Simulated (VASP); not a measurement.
# LaFeAsO with optB86b-vdW + U: from relaxation to properties, part 7 of 11

Aim: relax LaFeAsO with optB86b-vdW + U, compute its properties on that cell and hold them against experiment. The start is a cell from a database of measured crystal structures.

VASP 6.6.1; optB86b-vdW, DFT+U (Fe d 5 eV), spin-polarised from a ferromagnetic start; plane waves and PAW (La, Fe, As, O).

Still holding for the runs below: The magnetic state follows from one typed start and may not be the lowest. The k-mesh is coarse for a metal.

So far, moment of the cell, from the last line of the log (μB): step 2 (relaxing cell and atoms (optB86b-vdW + U)) 7.51; step 4 (single point with fields (optB86b-vdW + U)) 7.51; step 6 (total and projected DOS (optB86b-vdW + U)) 7.67.

**7. Volume scan with optB86b-vdW + U**

An equation of state needs energies on both sides of the minimum, all on one mesh and cutoff.

INCAR reads:

```
SYSTEM = LaFeAsO
PREC = Accurate
ENCUT = 520
EDIFF = 1E-06
NELM = 150
ISMEAR = 0
SIGMA = 0.05
LREAL = .FALSE.
ALGO = Normal
GGA = MK
AGGAC = 0
LUSE_VDW = .TRUE.
PARAM1 = 0.1234
PARAM2 = 1
LASPH = .TRUE.
NBANDS = 47
ISPIN = 2
MAGMOM = 0.015 0.015 3.584 3.584 0.013 0.013 0.007 0.007
LDAU = .TRUE.
LDAUTYPE = 2
LDAUL = -1 2 -1 -1
LDAUU = 0 5 0 0
LDAUJ = 0 0 0 0
LDAUPRINT = 1
LMAXMIX = 6
AMIX = 0.2
BMIX = 1E-04
AMIX_MAG = 0.8
BMIX_MAG = 1E-04
LORBIT = 11
LWAVE = .FALSE.
LCHARG = .FALSE.
KPAR = 4
ISIF = 2
```

POSCAR reads:

```
LaFeAsO
1.0
    3.9922461220      0.0000000000      0.0000000000
    0.0000000000      3.9922461220      0.0000000000
    0.0000000000      0.0000000000      9.0330726994
La Fe As O
2 2 2 2
Direct
    0.5000000000      0.0000000000      0.1319873081
    0.0000000000      0.5000000000      0.8680126919
    0.0000000000      0.0000000000      0.5000000000
    0.5000000000      0.5000000000      0.5000000000
    0.5000000000      0.0000000000      0.6750568421
    0.0000000000      0.5000000000      0.3249431579
    0.0000000000      0.0000000000      0.0000000000
    0.5000000000      0.5000000000      0.0000000000
```

KPOINTS reads:

```
Automatic mesh
0
Gamma
6 6 3
0 0 0
```

The projector-augmented-wave data sets are La, Fe, As and O (PBE family, release 64).

On the command line:

```console
$ mpirun -np 4 vasp_std
```

The log of the run:

```text
[... set-up lines as in an earlier step ...]
 entering main loop
       N       E                     dE             d eps       ncg     rms          rms(c)
DAV:   1     0.657053524187E+03    0.65705E+03   -0.21927E+04  3830   0.178E+03
DAV:   2     0.134930413196E+03   -0.52212E+03   -0.46445E+03  4078   0.350E+02
DAV:   3    -0.253205212593E+02   -0.16025E+03   -0.14952E+03  5034   0.190E+02
DAV:   4    -0.483787173594E+02   -0.23058E+02   -0.22145E+02  6709   0.748E+01
DAV:   5    -0.500522316642E+02   -0.16735E+01   -0.16505E+01  6388   0.220E+01    0.278E+01
DAV:   6    -0.519612815680E+02   -0.19090E+01   -0.21466E+02  6544   0.911E+01    0.526E+01
DAV:   7    -0.376219226732E+02    0.14339E+02   -0.98369E+01  6291   0.850E+01    0.137E+01
DAV:   8    -0.388502460488E+02   -0.12283E+01   -0.18112E+01  6368   0.212E+01    0.111E+01
DAV:   9    -0.383193273449E+02    0.53092E+00   -0.14661E+01  6817   0.325E+01    0.772E+00
DAV:  10    -0.386043969133E+02   -0.28507E+00   -0.31287E+00  6438   0.949E+00    0.754E+00
DAV:  11    -0.383543562228E+02    0.25004E+00   -0.19378E+00  6505   0.890E+00    0.405E+00
DAV:  12    -0.385926119535E+02   -0.23826E+00   -0.10260E+00  6673   0.534E+00    0.248E+00
DAV:  13    -0.387442597593E+02   -0.15165E+00   -0.33691E-01  6312   0.368E+00    0.197E+00
DAV:  14    -0.388665594987E+02   -0.12230E+00   -0.50668E-01  5881   0.508E+00    0.186E+00
DAV:  15    -0.388681180788E+02   -0.15586E-02   -0.14568E-01  6352   0.348E+00    0.108E+00
DAV:  16    -0.389069069940E+02   -0.38789E-01   -0.47949E-02  6120   0.153E+00    0.606E-01
DAV:  17    -0.389121477152E+02   -0.52407E-02   -0.40496E-02  6368   0.129E+00    0.289E-01
DAV:  18    -0.389112843778E+02    0.86334E-03   -0.99549E-03  6728   0.719E-01    0.146E-01
DAV:  19    -0.389117386626E+02   -0.45428E-03   -0.17668E-03  6568   0.274E-01    0.100E-01
DAV:  20    -0.389118084141E+02   -0.69751E-04   -0.48782E-04  6576   0.176E-01    0.686E-02
DAV:  21    -0.389118170717E+02   -0.86576E-05   -0.42602E-04  5968   0.150E-01    0.316E-02
DAV:  22    -0.389118326412E+02   -0.15570E-04   -0.67646E-05  6400   0.639E-02    0.117E-02
DAV:  23    -0.389118311154E+02    0.15258E-05   -0.14296E-05  6064   0.221E-02    0.628E-03
DAV:  24    -0.389118358864E+02   -0.47710E-05   -0.35894E-06  4464   0.164E-02    0.486E-03
DAV:  25    -0.389118358998E+02   -0.13360E-07   -0.22359E-06  3320   0.130E-02
   1 F= -.38911836E+02 E0= -.38910711E+02  d E =-.224943E-02  mag=     7.4369
```

Elapsed: 3.3 min, on 4 MPI ranks of AMD EPYC 9R45, shared host; peak memory 3.1 GiB; 13 min of CPU time.

Parts of OUTCAR (step 7):

```text
   k-points           NKPTS =     20   k-points in BZ     NKDIM =     20   number of bands    NBANDS=     47

   ENCUT  =  520.0 eV  38.22 Ry    6.18 a.u.   7.42  7.42 16.80*2*pi/ulx,y,z

   NELECT =      60.0000    total number of electrons

atom =   3  type =  2  l = 2

 onsite density matrix

spin component  1

  0.9537 -0.0000 -0.0000  0.0000  0.0000
 -0.0000  0.9572 -0.0000 -0.0000 -0.0000
 -0.0000 -0.0000  0.9626  0.0000  0.0000
  0.0000 -0.0000  0.0000  0.9572 -0.0000
  0.0000 -0.0000  0.0000 -0.0000  0.9576

spin component  2

  0.8977  0.0000  0.0000 -0.0000 -0.0000
  0.0000  0.1443  0.0000  0.0000 -0.0000
  0.0000  0.0000  0.0687  0.0000 -0.0000
 -0.0000  0.0000  0.0000  0.1443 -0.0000
 -0.0000 -0.0000 -0.0000 -0.0000  0.0657

 occupancies and eigenvectors

  o =  0.0657  v =  0.0000  0.0000  0.0000  0.0000  0.0000  0.0000  0.0000  0.0000  0.0000  1.0000      0.0000  0.0000  0.0000  0.0000  0.0000  0.0000  0.0000  0.0000  0.0000  0.0000
  o =  0.0687  v =  0.0000  0.0000  0.0000  0.0000  0.0000  0.0000  0.0000  1.0000  0.0000 -0.0000      0.0000  0.0000  0.0000  0.0000  0.0000  0.0000  0.0000  0.0000  0.0000  0.0000
  o =  0.1443  v =  0.0000  0.0000  0.0000  0.0000  0.0000  0.0000  0.0005 -0.0000  1.0000 -0.0000      0.0000  0.0000  0.0000  0.0000  0.0000  0.0000  0.0000  0.0000  0.0000  0.0000
  o =  0.1443  v =  0.0000  0.0000  0.0000  0.0000  0.0000  0.0000 -1.0000  0.0000  0.0005  0.0000      0.0000  0.0000  0.0000  0.0000  0.0000  0.0000  0.0000  0.0000  0.0000  0.0000
  o =  0.8977  v =  0.0000  0.0000  0.0000  0.0000  0.0000  1.0000  0.0000  0.0000  0.0000  0.0000      0.0000  0.0000  0.0000  0.0000  0.0000  0.0000  0.0000  0.0000  0.0000  0.0000
  o =  0.9537  v =  1.0000  0.0000  0.0000  0.0000  0.0000  0.0000  0.0000  0.0000  0.0000  0.0000      0.0000  0.0000  0.0000  0.0000  0.0000  0.0000  0.0000  0.0000  0.0000  0.0000
  o =  0.9572  v =  0.0000 -0.0001 -0.0000 -1.0000  0.0000  0.0000  0.0000  0.0000  0.0000  0.0000      0.0000  0.0000  0.0000  0.0000  0.0000  0.0000  0.0000  0.0000  0.0000  0.0000
  o =  0.9572  v =  0.0000  1.0000  0.0000 -0.0001  0.0000  0.0000  0.0000  0.0000  0.0000  0.0000      0.0000  0.0000  0.0000  0.0000  0.0000  0.0000  0.0000  0.0000  0.0000  0.0000
  o =  0.9576  v =  0.0000  0.0000 -0.0000 -0.0000 -1.0000  0.0000  0.0000  0.0000  0.0000  0.0000      0.0000  0.0000  0.0000  0.0000  0.0000  0.0000  0.0000  0.0000  0.0000  0.0000
  o =  0.9626  v =  0.0000 -0.0000  1.0000 -0.0000 -0.0000  0.0000  0.0000  0.0000  0.0000  0.0000      0.0000  0.0000  0.0000  0.0000  0.0000  0.0000  0.0000  0.0000  0.0000  0.0000

atom =   4  type =  2  l = 2

 onsite density matrix

spin component  1

  0.9537  0.0000 -0.0000  0.0000  0.0000
  0.0000  0.9572 -0.0000 -0.0000 -0.0000
 -0.0000 -0.0000  0.9626  0.0000 -0.0000
  0.0000 -0.0000  0.0000  0.9572 -0.0000
  0.0000 -0.0000 -0.0000 -0.0000  0.9576

spin component  2

  0.8977 -0.0000  0.0000 -0.0000 -0.0000
 -0.0000  0.1443  0.0000  0.0000 -0.0000
  0.0000  0.0000  0.0687  0.0000  0.0000
 -0.0000  0.0000  0.0000  0.1443  0.0000
 -0.0000 -0.0000  0.0000  0.0000  0.0657

 occupancies and eigenvectors

  o =  0.0657  v =  0.0000  0.0000  0.0000  0.0000  0.0000  0.0000 -0.0000 -0.0000  0.0000  1.0000      0.0000  0.0000  0.0000  0.0000  0.0000  0.0000  0.0000  0.0000  0.0000  0.0000
  o =  0.0687  v =  0.0000  0.0000  0.0000  0.0000  0.0000  0.0000  0.0000  1.0000  0.0000  0.0000      0.0000  0.0000  0.0000  0.0000  0.0000  0.0000  0.0000  0.0000  0.0000  0.0000
  o =  0.1443  v =  0.0000  0.0000  0.0000  0.0000  0.0000  0.0000 -0.0003  0.0000 -1.0000 -0.0000      0.0000  0.0000  0.0000  0.0000  0.0000  0.0000  0.0000  0.0000  0.0000  0.0000
  o =  0.1443  v =  0.0000  0.0000  0.0000  0.0000  0.0000  0.0000 -1.0000  0.0000  0.0003 -0.0000      0.0000  0.0000  0.0000  0.0000  0.0000  0.0000  0.0000  0.0000  0.0000  0.0000
  o =  0.8977  v =  0.0000  0.0000  0.0000  0.0000  0.0000  1.0000  0.0000  0.0000  0.0000  0.0000      0.0000  0.0000  0.0000  0.0000  0.0000  0.0000  0.0000  0.0000  0.0000  0.0000
  o =  0.9537  v =  1.0000  0.0000  0.0000  0.0000  0.0000  0.0000  0.0000  0.0000  0.0000  0.0000      0.0000  0.0000  0.0000  0.0000  0.0000  0.0000  0.0000  0.0000  0.0000  0.0000
  o =  0.9572  v =  0.0000  1.0000  0.0000 -0.0016 -0.0000  0.0000  0.0000  0.0000  0.0000  0.0000      0.0000  0.0000  0.0000  0.0000  0.0000  0.0000  0.0000  0.0000  0.0000  0.0000
  o =  0.9572  v =  0.0000  0.0016 -0.0000  1.0000 -0.0000  0.0000  0.0000  0.0000  0.0000  0.0000      0.0000  0.0000  0.0000  0.0000  0.0000  0.0000  0.0000  0.0000  0.0000  0.0000
  o =  0.9576  v =  0.0000  0.0000  0.0000  0.0000  1.0000  0.0000  0.0000  0.0000  0.0000  0.0000      0.0000  0.0000  0.0000  0.0000  0.0000  0.0000  0.0000  0.0000  0.0000  0.0000
  o =  0.9626  v =  0.0000 -0.0000  1.0000  0.0000 -0.0000  0.0000  0.0000  0.0000  0.0000  0.0000      0.0000  0.0000  0.0000  0.0000  0.0000  0.0000  0.0000  0.0000  0.0000  0.0000

 E-fermi :   6.7039

 spin component 1
 k-point     1 :       0.0000    0.0000    0.0000
  band No.  band energies     occupation
    ...
     28       3.7281      1.00000
     29       3.7281      1.00000
     30       5.3522      1.00000
     31       5.3522      1.00000
     32       6.6027      0.99790
     33       7.3282      0.00000
     34       7.3282      0.00000
     35       8.5182      0.00000
     36       8.9557      0.00000
     37       9.1952      0.00000
    ...

 k-point     2 :       0.1667    0.0000    0.0000
  band No.  band energies     occupation
    ...
     29       4.0882      1.00000
     30       4.2344      1.00000
     31       5.5931      1.00000
     32       6.2124      1.00000
     33       6.4593      1.00000
     34       7.2538      0.00000
     35       8.8338      0.00000
     36       9.3761      0.00000
     37       9.6553      0.00000
     38       9.9059      0.00000
    ...

Total vdW correction in eV:      9.7564955

  Total        6.3965765      6.3965765      5.5496701      0.0000000      0.0000000      0.0000000
  in kB       71.1849300     71.1849300     61.7600486      0.0000000      0.0000000      0.0000000
  external PRESSURE =      68.0433029 kB  Pullay stress =       0.0000000 kB

 POSITION                                       TOTAL-FORCE (eV/Angst)
 -----------------------------------------------------------------------------------
      1.99612      0.00000      1.19225        -0.000000     -0.000000      0.843191
      0.00000      1.99612      7.84082         0.000000      0.000000     -0.843191
      0.00000      0.00000      4.51654         0.000000     -0.000000     -0.000000
      1.99612      1.99612      4.51654         0.000000      0.000000     -0.000000
      1.99612      0.00000      6.09784         0.000000     -0.000000      0.260685
      0.00000      1.99612      2.93524         0.000000     -0.000000     -0.260685
      0.00000      0.00000      0.00000         0.000000     -0.000000     -0.000000
      1.99612      1.99612      0.00000         0.000000      0.000000     -0.000000
 -----------------------------------------------------------------------------------
    total drift:                                0.000000      0.000000     -0.000000

  FREE ENERGIE OF THE ION-ELECTRON SYSTEM (eV)
  ---------------------------------------------------
  free  energy   TOTEN  =       -38.9118358998 eV

  energy  without entropy=      -38.9095864736  energy(sigma->0) =      -38.91071119

Total vdW correction in eV:      9.7564727

 magnetization (x)
# of ion       s       p       d       f       tot
--------------------------------------------------
    1        0.001  -0.001   0.006   0.011   0.017
    2        0.001  -0.001   0.006   0.011   0.017
    3        0.033   0.049   3.463   0.000   3.545
    4        0.033   0.049   3.463   0.000   3.545
    5        0.005   0.006   0.003   0.000   0.015
    6        0.005   0.006   0.003   0.000   0.015
    7        0.001   0.008   0.000   0.000   0.009
    8        0.001   0.008   0.000   0.000   0.009
--------------------------------------------------
tot          0.080   0.126   6.944   0.021   7.171

[... 4 parts as in an earlier step ...]

[... 16 further parts left out ...]
```

The scan keeps the cell's shape and the fractional positions fixed.

This step gave:

```
SCF cycles                                        : 25
bands                                             : 47
irreducible k-points                              : 20
free energy (TOTEN)                               : -38.91 eV
energy at zero smearing                           : -38.91 eV
Fermi energy                                      : 6.704 eV
pressure                                          : 6.804 GPa
moment of the cell, from the last line of the log : 7.437 μB
```

Spin moment in the PAW sphere by atom:

```csv
atom,spin moment in the PAW sphere (μB)
La1,0.02
La2,0.02
Fe3,3.54
Fe4,3.54
As5,0.01
As6,0.01
O7,0.01
O8,0.01
```

Force by atom:

```csv
atom,x (eV/Å),y (eV/Å),z (eV/Å),size
La1,0.000,0.000,0.843,0.843
La2,0.000,0.000,-0.843,0.843
Fe3,0.000,0.000,0.000,0.000
Fe4,0.000,0.000,0.000,0.000
As5,0.000,0.000,0.261,0.261
As6,0.000,0.000,-0.261,0.261
O7,0.000,0.000,0.000,0.000
O8,0.000,0.000,0.000,0.000
```

The pressure here is 6.80 GPa.

(Continued in part 8 of 11.)

[Lines on the potential files, build, host, timing and source positions are cut from VASP's logs without a mark.]

[Logs are printed without paths, hosts, clocks, repeated set-up lines and the standing remarks that a program may print on its own settings, such as how far it seeks lower states.]

[Hosts, paths, dates, database ids (printed as entryN), source tags and the programs' standing remarks are cut or masked in the printed files.]

[A measured line is paired with the nearest computed mode of its activity, which favours agreement.]

[In band tables of VASP the shares of atoms and orbitals are scaled to a sum of 1 inside the atoms' spheres.]
